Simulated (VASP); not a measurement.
Output of a VASP run:

OUTCAR:
```
 ion  position               nearest neighbor table
   1  0.000  0.000  0.000-   2 2.27   2 2.27   2 2.27   2 2.27   2 2.27   2 2.27
   2  0.500  0.500  0.500-   1 2.27   1 2.27   1 2.27   1 2.27   1 2.27   1 2.27
  LATTYP: Found a face centered cubic cell.
 ALAT       =     4.5495254286
 Subroutine PRICEL returns:
 Original cell was already a primitive cell.
 Subroutine GETGRP returns: Found 48 space group operations
The static configuration has the point symmetry O_h .
The dynamic configuration has the point symmetry O_h .
 Subroutine INISYM returns: Found 48 space group operations
 Subroutine IBZKPT returns following result:
 Found    104 irreducible k-points:

 Following reciprocal coordinates:
            Coordinates               Weight
  0.000000  0.000000  0.000000      1.000000
  0.071429  0.000000  0.000000      8.000000
  0.142857  0.000000  0.000000      8.000000
  0.214286  0.000000  0.000000      8.000000
  0.285714  0.000000  0.000000      8.000000
  0.357143  0.000000  0.000000      8.000000
  0.428571  0.000000  0.000000      8.000000
  0.500000  0.000000  0.000000      4.000000
  0.071429  0.071429  0.000000      6.000000
  0.142857  0.071429  0.000000     24.000000
  0.214286  0.071429  0.000000     24.000000
  0.285714  0.071429  0.000000     24.000000
  0.357143  0.071429  0.000000     24.000000
  0.428571  0.071429  0.000000     24.000000
  0.500000  0.071429  0.000000     24.000000
 -0.428571  0.071429  0.000000     24.000000
 -0.357143  0.071429  0.000000     24.000000
 -0.285714  0.071429  0.000000     24.000000
 -0.214286  0.071429  0.000000     24.000000
 -0.142857  0.071429  0.000000     24.000000
 -0.071429  0.071429  0.000000     12.000000
  0.142857  0.142857  0.000000      6.000000
  0.214286  0.142857  0.000000     24.000000
  0.285714  0.142857  0.000000     24.000000
  0.357143  0.142857  0.000000     24.000000
  0.428571  0.142857  0.000000     24.000000
  0.500000  0.142857  0.000000     24.000000
 -0.428571  0.142857  0.000000     24.000000
 -0.357143  0.142857  0.000000     24.000000
 -0.285714  0.142857  0.000000     24.000000
 -0.214286  0.142857  0.000000     24.000000
 -0.142857  0.142857  0.000000     12.000000
  0.214286  0.214286  0.000000      6.000000
  0.285714  0.214286  0.000000     24.000000
  0.357143  0.214286  0.000000     24.000000
  0.428571  0.214286  0.000000     24.000000
  0.500000  0.214286  0.000000     24.000000
 -0.428571  0.214286  0.000000     24.000000
 -0.357143  0.214286  0.000000     24.000000
 -0.285714  0.214286  0.000000     24.000000
   k-points           NKPTS =    104   k-points in BZ     NKDIM =    104   number of bands    NBANDS=     12
   number of dos      NEDOS =    301   number of ions     NIONS =      2
   total plane-waves  NPLWV =  13824
   dimension x,y,z NGX =    24 NGY =   24 NGZ =   24
   dimension x,y,z NGXF=    48 NGYF=   48 NGZF=   48
   ions per type =               1   1
   PREC   = accura    normal or accurate (medium, high low for compatibility)
   ISTART =      0    job   : 0-new  1-cont  2-samecut
   ICHARG =      2    charge: 1-file 2-atom 10-const
   ISPIN  =      1    spin polarized calculation?
   LNONCOLLINEAR =      F non collinear calculations
   LSORBIT =      F    spin-orbit coupling
   INIWAV =      1    electr: 0-lowe 1-rand  2-diag
   ENCUT  =  520.0 eV  38.22 Ry    6.18 a.u.   5.98  5.98  5.98*2*pi/ulx,y,z
   NELM   =    100;   NELMIN=  2; NELMDL= -5     # of ELM steps
   EDIFF  = 0.1E-06   stopping-criterion for ELM
   LREAL  =      F    real-space projection
   NLSPLINE    = F    spline interpolate recip. space projectors
   LMAXMIX     =    4 max onsite mixed and CHGCAR
   VOSKOWN=      0    Vosko Wilk Nusair interpolation
   EDIFFG = 0.1E-05   stopping-criterion for IOM
   NSW    =      0    number of steps for IOM
   NBLOCK =      1;   KBLOCK =      1    inner block; outer block
   IBRION =     -1    ionic relax: 0-MD 1-quasi-New 2-CG
...
```

File OSZICAR:
```
       N       E                     dE             d eps       ncg     rms          rms(c)
DAV:   1     0.127827111790E+03    0.12783E+03   -0.95045E+03  2496   0.141E+03
DAV:   2    -0.174902746143E+02   -0.14532E+03   -0.13780E+03  2924   0.369E+02
DAV:   3    -0.239476483740E+02   -0.64574E+01   -0.63662E+01  3472   0.750E+01
DAV:   4    -0.241773181194E+02   -0.22967E+00   -0.22949E+00  3292   0.131E+01
DAV:   5    -0.241848253647E+02   -0.75072E-02   -0.75064E-02  3484   0.180E+00    0.238E+01
DAV:   6    -0.211411025875E+02    0.30437E+01   -0.15337E+01  3032   0.321E+01    0.102E+01
DAV:   7    -0.210744228039E+02    0.66680E-01   -0.10257E+00  3276   0.811E+00    0.685E+00
DAV:   8    -0.210525280887E+02    0.21895E-01   -0.19234E-01  2928   0.405E+00    0.966E-01
DAV:   9    -0.210473065411E+02    0.52215E-02   -0.46353E-02  3192   0.142E+00    0.439E-01
DAV:  10    -0.210469836885E+02    0.32285E-03   -0.39151E-03  2876   0.710E-01    0.193E-01
DAV:  11    -0.210469698704E+02    0.13818E-04   -0.23419E-04  2916   0.184E-01    0.334E-02
DAV:  12    -0.210469678010E+02    0.20694E-05   -0.51299E-06  3548   0.248E-02    0.102E-02
DAV:  13    -0.210469677067E+02    0.94344E-07   -0.59360E-07  3024   0.874E-03
   1 F= -.21046968E+02 E0= -.21046628E+02  d E =-.101790E-02
```

**OUTCAR**
```
------------------------ aborting loop because EDIFF is reached ----------------------------------------
  FORCE on cell =-STRESS in cart. coord.  units (eV):
  Direction    XX          YY          ZZ          XY          YZ          ZX
  --------------------------------------------------------------------------------------
  Total        0.0100585      0.0100585      0.0100585      0.0000000      0.0000000     -0.0000000
  in kB        0.6845524      0.6845524      0.6845524      0.0000000      0.0000000     -0.0000000
  external PRESSURE =       0.6845524 kB  Pullay stress =       0.0000000 kB
  volume of cell :       23.54
      direct lattice vectors                 reciprocal lattice vectors
     0.000000000  2.274762714  2.274762714    -0.219803146  0.219803146  0.219803146
     2.274762714  0.000000000  2.274762714     0.219803146 -0.219803146  0.219803146
     2.274762714  2.274762714  0.000000000     0.219803146  0.219803146 -0.219803146
  FREE ENERGIE OF THE ION-ELECTRON SYSTEM (eV)
  ---------------------------------------------------
  free  energy   TOTEN  =       -21.0469677067 eV

  energy  without entropy=      -21.0459498077  energy(sigma->0) =      -21.04662841
```
(Selected blocks of OUTCAR.)

POSCAR:
```
ZrN
1
    0.0000000000     2.2747627143     2.2747627143
    2.2747627143     0.0000000000     2.2747627143
    2.2747627143     2.2747627143     0.0000000000
Zr N
1 1
Direct
  0.0000000000   0.0000000000   0.0000000000
  0.5000000000   0.5000000000   0.5000000000
```

**Question.** Write an INCAR and KPOINTS that could have produced this output.

**Answer.** Several could match; the one computed here: the input of the run itself, AM05 GGA, plane waves, VASP's PBE PAW potentials (set 64).

INCAR:
```
PREC = Accurate
ISMEAR = 1   # Methfessel-Paxton
ENCUT = 520   # plane-wave cut-off (eV)
LCHARG = .FALSE.
LASPH = .TRUE.   # aspherical one-centre terms
ALGO = Normal
ISIF = 2   # forces and stress, cell fixed
LREAL = .FALSE.
GGA = AM   # AM05
EDIFF = 1E-7   # SCF stop (eV)
SYSTEM = ZrN
LMAXMIX = 4
NELM = 100
SIGMA = 0.1
LWAVE = .FALSE.
```

**KPOINTS**
```
Automatic mesh
0
gamma
 14 14 14
0 0 0
```

POTCAR, in this order: Zr_sv N (PBE.64 set). Program: vasp_std.

The compound is ZrN in the rock salt structure. It was relaxed first. The electron count is odd and the run is not spin-polarised, which forces a metal.
